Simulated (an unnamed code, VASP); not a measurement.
# Co12N (Co(0001)) in two plane-wave programs, part 2 of 2

Aim: how closely do two programs agree when they are given the same cell, functional and k mesh?

VASP 6.6.1 and the unnamed code.

So far: The starting structure; the unnamed code: single point, RPBE.

## 3. VASP: single point, RPBE

Level of this step: RPBE, spin-polarised from a ferromagnetic start; plane waves and PAW (Co, N) (VASP).

The same cell, functional, mesh and smearing now go to VASP, with its own data sets and cutoff.

Lines of VASP's logs that name or quote its potential files are left out.

Contents of INCAR:

```
SYSTEM = Co12N
PREC = Normal
ENCUT = 440
EDIFF = 1E-06
NELM = 120
ISMEAR = 1
SIGMA = 0.15
LREAL = Auto
ALGO = Fast
GGA = RP
NBANDS = 90
ISPIN = 2
MAGMOM = 2 2 2 2 2 2 2 2 2 2 2 2 0
LASPH = .TRUE.
LMAXMIX = 4
LORBIT = 11
LWAVE = .FALSE.
LCHARG = .FALSE.
KPAR = 4
IDIPOL = 3
LDIPOL = .TRUE.
DIPOL = 0.5 0.5 0.51
LVHAR = .TRUE.
LVACPOTAV = .TRUE.
NEDOS = 1500
```

Contents of POSCAR:

```
Co12N
1.0
    5.0237193640      0.0000000000      0.0000000000
    2.5118596820      4.3506685907      0.0000000000
    0.0000000000      0.0000000000     19.0686182875
Co N
12 1
Selective dynamics
Direct
    0.0000000000      0.0000000000      0.3933163800  F F F
    0.5000000000      0.0000000000      0.3933163800  F F F
    0.0000000000      0.5000000000      0.3933163800  F F F
    0.5000000000      0.5000000000      0.3933163800  F F F
    0.8340838772      0.3327302499      0.4970049776  T T T
    0.3331858630      0.3327302499      0.4970049776  T T T
    0.8339837362      0.8320325176      0.4969659273  T T T
    0.3339196000      0.8321607900      0.4950697232  T T T
    0.9919909505      0.0034102662      0.6043815251  T T T
    0.5045987834      0.0034102662      0.6043815251  T T T
    0.0002203500      0.4995592999      0.5981134447  T T T
    0.5046894235      0.4906211529      0.6045130927  T T T
    0.3335610864      0.8328778274      0.6547169293  T T T
```

Contents of KPOINTS:

```
Automatic mesh
0
Gamma
6 6 1
0 0 0
```

The projector-augmented-wave data sets are Co and N (PBE family, release 64).

Run with:

```
> mpirun -np 4 vasp_std
```

Numbers of over 12 decimals in the logs are rounded to 6 here.

Log:

```text
[banner, memory and clock lines left out]
running    4 mpi-ranks, on    1 nodes
 distrk:  each k-point on    1 cores,    4 groups
 distr:  one band on    1 cores,    1 groups

 POSCAR found type information on POSCAR CoN
 POSCAR found :  2 types and      13 ions
|                                                                             |
|               ----> ADVICE to this user running VASP <----                  |
|                                                                             |
|     You enforced a specific xc type in the INCAR file but a different       |
|     [... a line on the potential file left out ...]
|     I HOPE YOU KNOW WHAT YOU ARE DOING!                                     |
|                                                                             |

 LDA part: xc-table for (Slater+PW92), standard interpolation
 POSCAR, INCAR and KPOINTS ok, starting setup
 FFT: planning ... GRIDC
 FFT: planning ... GRID_SOFT
 FFT: planning ... GRID
 WAVECAR not read
 entering main loop
       N       E                     dE             d eps       ncg     rms          rms(c)
DAV:   1     0.848924292694E+03    0.84892E+03   -0.42935E+04  4680   0.111E+03
DAV:   2    -0.348469252499E+01   -0.85241E+03   -0.78902E+03  4690   0.283E+02
DAV:   3    -0.895144824227E+02   -0.86030E+02   -0.77010E+02  5458   0.117E+02
DAV:   4    -0.946405694871E+02   -0.51261E+01   -0.50142E+01  5108   0.281E+01
DAV:   5    -0.947463740855E+02   -0.10580E+00   -0.10573E+00  5248   0.386E+00    0.390E+01
RMM:   6    -0.113886246091E+03   -0.19140E+02   -0.14271E+02  5213   0.676E+01    0.746E+01
RMM:   7    -0.103022300245E+03    0.10864E+02   -0.56726E+01  5220   0.407E+01    0.597E+01
RMM:   8    -0.112030111794E+03   -0.90078E+01   -0.20497E+01  5313   0.250E+01    0.783E+01
RMM:   9    -0.787676362973E+02    0.33262E+02   -0.98249E+00  5333   0.178E+01    0.268E+01
RMM:  10    -0.940568512705E+02   -0.15289E+02   -0.15680E+01  5448   0.190E+01    0.598E+01
RMM:  11    -0.795521007360E+02    0.14505E+02   -0.14698E+01  5294   0.209E+01    0.344E+01
RMM:  12    -0.731744647112E+02    0.63776E+01   -0.33296E+00  5018   0.102E+01    0.141E+01
RMM:  13    -0.743168360740E+02   -0.11424E+01   -0.11428E+00  5153   0.433E+00    0.688E+00
RMM:  14    -0.771072930640E+02   -0.27905E+01   -0.13916E+00  5431   0.496E+00    0.150E+01
[...]
RMM:  36    -0.812629763614E+02   -0.31559E-03   -0.26875E-05  5401   0.958E-03    0.996E-03
RMM:  37    -0.812630416023E+02   -0.65241E-04   -0.78178E-06  4790   0.605E-03    0.406E-03
RMM:  38    -0.812630804547E+02   -0.38852E-04   -0.32226E-06  4492   0.417E-03    0.293E-03
RMM:  39    -0.812630908084E+02   -0.10354E-04   -0.13536E-06  4121   0.302E-03    0.228E-03
RMM:  40    -0.812630957327E+02   -0.49243E-05   -0.40903E-07  3821   0.200E-03    0.189E-03
RMM:  41    -0.812630982208E+02   -0.24880E-05   -0.16415E-07  3679   0.149E-03    0.152E-03
RMM:  42    -0.812631006792E+02   -0.24584E-05   -0.13403E-07  3658   0.136E-03    0.806E-04
RMM:  43    -0.812631015532E+02   -0.87405E-06   -0.55092E-08  3349   0.988E-04
|                                                                             |
|           W    W    AA    RRRRR   N    N  II  N    N   GGGG   !!!           |
|           W    W   A  A   R    R  NN   N  II  NN   N  G    G  !!!           |
|           W    W  A    A  R    R  N N  N  II  N N  N  G       !!!           |
|           W WW W  AAAAAA  RRRRR   N  N N  II  N  N N  G  GGG   !            |
|           WW  WW  A    A  R   R   N   NN  II  N   NN  G    G                |
|           W    W  A    A  R    R  N    N  II  N    N   GGGG   !!!           |
|                                                                             |
|     Did not find any points to average over, which means that no vacuum     |
|     field-free region was found. Please increase the size of  your cell     |
|     in the dimension of the dipole correction to obtain accurate            |
|     workfunction values.                                                    |
|                                                                             |

   1 F= -.81263102E+02 E0= -.81266883E+02  d E =0.113452E-01  mag=    18.1698
```

Parts of OUTCAR (step 3):

```text
ion  position               nearest neighbor table
   1  0.000  0.000  0.393-   8 2.42   5 2.45   7 2.45   3 2.51   3 2.51   4 2.51   4 2.51   2 2.51
                             2 2.51
   2  0.500  0.000  0.393-   8 2.42   6 2.45   7 2.45   4 2.51   3 2.51   4 2.51   3 2.51   1 2.51
                             1 2.51
   3  0.000  0.500  0.393-   7 2.45   6 2.45   5 2.45   1 2.51   1 2.51   2 2.51   2 2.51   4 2.51
                             4 2.51
   4  0.500  0.500  0.393-   8 2.42   5 2.45   6 2.45   2 2.51   1 2.51   2 2.51   1 2.51   3 2.51
                             3 2.51
   5  0.834  0.333  0.497-  11 2.41   1 2.45   3 2.45   4 2.45   9 2.50  12 2.50   6 2.51   7 2.51
                             8 2.51   8 2.51   7 2.52   6 2.52
   6  0.333  0.333  0.497-  11 2.41   2 2.45   3 2.45   4 2.45  10 2.50  12 2.50   5 2.51   7 2.51
                             8 2.51   8 2.51   7 2.52   5 2.52
   7  0.834  0.832  0.497-  11 2.41   3 2.45   2 2.45   1 2.45  10 2.50   9 2.50   5 2.51   6 2.51
                             8 2.51   8 2.51   6 2.52   5 2.52
   8  0.334  0.832  0.495-   4 2.42   1 2.42   2 2.42   6 2.51   5 2.51   7 2.51   7 2.51   5 2.51
                             6 2.51   9 2.56  10 2.56  12 2.56
   9  0.992  0.003  0.604-  13 1.77  12 2.45  10 2.45   5 2.50   7 2.50  11 2.51  11 2.52   8 2.56
                            10 2.58  12 2.58
  10  0.505  0.003  0.604-  13 1.77  12 2.45   9 2.45   6 2.50   7 2.50  11 2.51  11 2.52   8 2.56
                             9 2.58  12 2.58
  11  0.000  0.500  0.598-   7 2.41   6 2.41   5 2.41  10 2.51   9 2.51  12 2.52  12 2.52   9 2.52
                            10 2.52
  12  0.505  0.491  0.605-  13 1.77  10 2.45   9 2.45   5 2.50   6 2.50  11 2.52  11 2.52   8 2.56
                             9 2.58  10 2.58
  13  0.334  0.833  0.655-  10 1.77   9 1.77  12 1.77

  LATTYP: Found a hexagonal cell.
 ALAT       =     5.0237193640
 C/A-ratio  =     3.7957172577

 Subroutine GETGRP returns: Found  2 space group operations
 (whereof  1 operations were pure point group operations)

The static configuration has the point symmetry C_1 .
 The point group associated with its full space group is C_1h.

 Found     13 irreducible k-points:

   k-points           NKPTS =     13   k-points in BZ     NKDIM =     13   number of bands    NBANDS=     90

   dimension x,y,z NGX =    28 NGY =   28 NGZ =   98
   dimension x,y,z NGXF=    56 NGYF=   56 NGZF=  196

   ENCUT  =  440.0 eV  32.34 Ry    5.69 a.u.   8.59  8.59 32.61*2*pi/ulx,y,z

   NELECT =     113.0000    total number of electrons

 k-points in reciprocal lattice and weights: Automatic mesh
   0.00000000  0.00000000  0.00000000       0.028
   0.16666667  0.00000000  0.00000000       0.111
   0.00000000  0.16666667  0.00000000       0.056
   0.33333333  0.00000000  0.00000000       0.111
   0.00000000  0.33333333  0.00000000       0.056
   0.50000000  0.00000000  0.00000000       0.056
   0.00000000  0.50000000  0.00000000       0.028
   0.33333333  0.16666667  0.00000000       0.056
   0.16666667  0.33333333  0.00000000       0.111
   0.50000000  0.16666667  0.00000000       0.111
   0.33333333  0.50000000  0.00000000       0.111
  -0.16666667  0.33333333  0.00000000       0.111
  -0.33333333  0.33333333  0.00000000       0.056

 dipolmoment           0.000000      0.000000      0.058319 electrons x Angstroem

 average (electrostatic) potential at core
       1 -88.5727       2 -88.5727       3 -88.6292       4 -88.5725       5 -88.7636
       6 -88.7636       7 -88.7641       8 -88.8382       9 -88.7354      10 -88.7354
      11 -88.6686      12 -88.7344      13 -69.7701

 E-fermi :   0.0664

 spin component 1
 k-point     1 :       0.0000    0.0000    0.0000
  band No.  band energies     occupation
    ...
     61      -0.4565      1.00000
     62      -0.4549      1.00001
     63      -0.4094      1.00003
     64      -0.3781      1.00011
     65      -0.3709      1.00015
     66       0.4481     -0.00095
     67       0.4525     -0.00083
     68       1.2427     -0.00000
     69       1.2460     -0.00000
     70       1.2518     -0.00000
    ...

 k-point     2 :       0.1667    0.0000    0.0000
  band No.  band energies     occupation
    ...
     61      -0.6485      1.00000
     62      -0.5752      1.00000
     63      -0.5164      1.00000
     64      -0.3111      1.00107
     65      -0.0473      0.97856
     66       0.2279     -0.03137
     67       0.3606     -0.00904
     68       0.5152     -0.00010
     69       1.2796     -0.00000
     70       1.3499     -0.00000
    ...

 k-point     3 :       0.0000    0.1667    0.0000
  band No.  band energies     occupation
    ...
     61      -0.6488      1.00000
     62      -0.5749      1.00000
     63      -0.5165      1.00000
     64      -0.3111      1.00107
     65      -0.0467      0.97730
     66       0.2282     -0.03147
     67       0.3601     -0.00913
     68       0.5168     -0.00009
     69       1.2775     -0.00000
     70       1.3490     -0.00000
    ...

 k-point     4 :       0.3333    0.0000    0.0000
  band No.  band energies     occupation
    ...
     61      -0.7970      1.00000
     62      -0.7070      1.00000
     63      -0.6721      1.00000
     64      -0.6600      1.00000
     65      -0.5294      1.00000
     66       0.2427     -0.03505
     67       0.5676     -0.00001
     68       0.8421     -0.00000
     69       1.4165     -0.00000
     70       1.4253     -0.00000
    ...

 k-point     5 :       0.0000    0.3333    0.0000
  band No.  band energies     occupation
    ...
     61      -0.7987      1.00000
     62      -0.7086      1.00000
     63      -0.6713      1.00000
     64      -0.6586      1.00000
     65      -0.5286      1.00000
     66       0.2422     -0.03499
     67       0.5681     -0.00001
     68       0.8418     -0.00000
     69       1.4174     -0.00000
     70       1.4245     -0.00000
    ...

 k-point     6 :       0.5000    0.0000    0.0000
  band No.  band energies     occupation
    ...
     61      -0.8088      1.00000
     62      -0.7353      1.00000
     63      -0.6703      1.00000
     64      -0.6677      1.00000
     65      -0.4912      1.00000
     66       0.1338      0.15906
     67       0.5888     -0.00000
     68       1.0171     -0.00000
     69       1.4939     -0.00000
     70       1.5389     -0.00000
    ...

  Total       -2.6051695     -2.5514929     -0.4003509      0.0000000      0.0412129      0.0000000
  in kB      -10.0148851     -9.8085397     -1.5390431      0.0000000      0.1584323      0.0000000
  external PRESSURE =      -7.1208226 kB  Pullay stress =       0.0000000 kB

  energy-cutoff  :      440.00
  volume of cell :      416.77
      direct lattice vectors                 reciprocal lattice vectors
     5.023719364  0.000000000  0.000000000     0.199055705 -0.114924865  0.000000000
     2.511859682  4.350668591  0.000000000     0.000000000  0.229849730  0.000000000
     0.000000000  0.000000000 19.068618288     0.000000000  0.000000000  0.052442185

 POSITION                                       TOTAL-FORCE (eV/Angst)
 -----------------------------------------------------------------------------------
      0.00000      0.00000      7.50000        -0.028888      0.013185     -0.015656
      2.51186      0.00000      7.50000         0.028888      0.013185     -0.015656
      1.25593      2.17533      7.50000        -0.000000     -0.002756      0.058984
      3.76779      2.17533      7.50000         0.000000     -0.041876     -0.015728
      5.02598      1.44760      9.47720        -0.003961      0.004152     -0.000305
      2.50960      1.44760      9.47720         0.003961      0.004152     -0.000305
      6.27965      3.61990      9.47645         0.000000     -0.000262      0.000341
      3.76779      3.62046      9.44030        -0.000000      0.009020      0.003312
      4.99205      0.01484     11.52472         0.002864     -0.000307      0.002308
      2.54353      0.01484     11.52472        -0.002864     -0.000307      0.002308
      1.25593      2.17342     11.40520         0.000000     -0.004340     -0.004061
      3.76779      2.13453     11.52723         0.000000      0.014466     -0.003505
      3.76779      3.62358     12.48455        -0.000000     -0.008312     -0.012038
 -----------------------------------------------------------------------------------
    total drift:                                0.000007     -0.018885      0.075931

  FREE ENERGIE OF THE ION-ELECTRON SYSTEM (eV)
  ---------------------------------------------------
  free  energy   TOTEN  =       -81.2631015532 eV

  energy  without entropy=      -81.2744467761  energy(sigma->0) =      -81.26688329

 vacuum level on the upper side and lower side of the slab         5.363         4.879

 total charge
# of ion       s       p       d       tot
------------------------------------------
    1        0.478   0.401   7.231   8.110
    2        0.478   0.401   7.231   8.110
    3        0.475   0.398   7.227   8.100
    4        0.478   0.401   7.231   8.110
    5        0.485   0.520   7.258   8.263
    6        0.485   0.520   7.258   8.263
    7        0.485   0.521   7.258   8.264
    8        0.474   0.504   7.238   8.216
    9        0.495   0.541   7.340   8.377
   10        0.495   0.541   7.340   8.377
   11        0.469   0.394   7.244   8.107
   12        0.495   0.540   7.339   8.375
   13        1.321   2.307   0.000   3.628
--------------------------------------------------
tot          7.115   7.990  87.197 102.302

 magnetization (x)
# of ion       s       p       d       tot
------------------------------------------
    1       -0.012  -0.050   1.801   1.739
    2       -0.012  -0.050   1.801   1.739
    3       -0.013  -0.047   1.811   1.751
    4       -0.012  -0.050   1.801   1.739
    5       -0.014  -0.052   1.746   1.679
    6       -0.014  -0.052   1.746   1.679
    7       -0.014  -0.052   1.745   1.679
    8       -0.016  -0.047   1.874   1.812
    9       -0.005  -0.029   0.985   0.950
   10       -0.005  -0.029   0.985   0.950
   11       -0.005  -0.019   1.832   1.808
   12       -0.005  -0.029   0.989   0.955
   13        0.002  -0.074   0.000  -0.072
--------------------------------------------------
tot         -0.126  -0.581  19.116  18.409

[... 6 further parts left out ...]
```

The magnetic state follows from one typed start and may not be the lowest. The PAW data sets were made with PBE, which is usual practice but a small mismatch for other functionals.

## 4. Comparison

Known differences besides the PAW data sets themselves: the data sets hold 209 valence electrons in the unnamed code (default PAW (the set named soft_2) files) and 113 in VASP; the cutoff is 420 eV in the unnamed code and 440 eV in VASP (PREC = Normal, projectors in real space); the unnamed code makes its cores anew for this functional, VASP keeps those of its PBE data sets; site moments are counted in spheres of each program's own size. Total energies have different zeros and are not compared.

Both answers:

```
                                   quantity  unnamed  VASP  difference
                          total moment (μB)   18.21  18.17       +0.04
                         moment on Co8 (μB)    1.88   1.81       +0.06
                        moment on Co11 (μB)    1.84   1.81       +0.03
                         moment on Co3 (μB)    1.81   1.75       +0.06
                         moment on Co2 (μB)    1.80   1.74       +0.06
                         moment on Co4 (μB)    1.80   1.74       +0.06
                         moment on Co1 (μB)    1.80   1.74       +0.06
                         moment on Co6 (μB)    1.74   1.68       +0.06
                         moment on Co5 (μB)    1.74   1.68       +0.06
 work function, lower of the two faces (eV)    4.84   4.81       +0.03
work function, higher of the two faces (eV)    5.29   5.30       -0.01
```

At this near-relaxed geometry the largest component of a force difference is 70 meV/Å.

## 5. Looking for the cause

The difference is large enough to ask for its cause, so further runs change the set-up of one program at a time, as the table lists.

```
                                        run  r.m.s. force difference (meV/Å)
                                   as above                               29
         cores kept as stored, as VASP does                               29
  unnamed's larger PAW set (cutoff 1000 eV)                               29
norm-conserving potentials (cutoff 1306 eV)                               37
```

Wall times of the further runs, in the table's order: the unnamed code 45 s, the unnamed code 2.6 min and the unnamed code 2.5 min, on 4 threads of Intel Xeon 6975P-C (Granite Rapids), shared host.

## 6. Outcome

* r.m.s. force difference (single point, RPBE): 29 meV/Å

The r.m.s. force difference is 29 meV/Å (single point, RPBE), beyond the 12 meV/Å picked in this series as the mark of a large difference. For single point, RPBE: no further run halves the r.m.s. force difference; only the unnamed code's side was varied, and the unnamed code's runs with other potentials lie closer to each other than to VASP, which for this quantity points to VASP's side; this was not tested here. How closely two codes agree says nothing of how well the functional describes the real material.

[Lines on the potential files, build, host, timing and source positions are cut from VASP's logs without a mark.]

[Logs are printed without paths, hosts, clocks, repeated set-up lines and the standing remarks that a program may print on its own settings, such as how far it seeks lower states.]

[Hosts, paths, dates, database ids (printed as entryN), source tags and the programs' standing remarks are cut or masked in the printed files.]
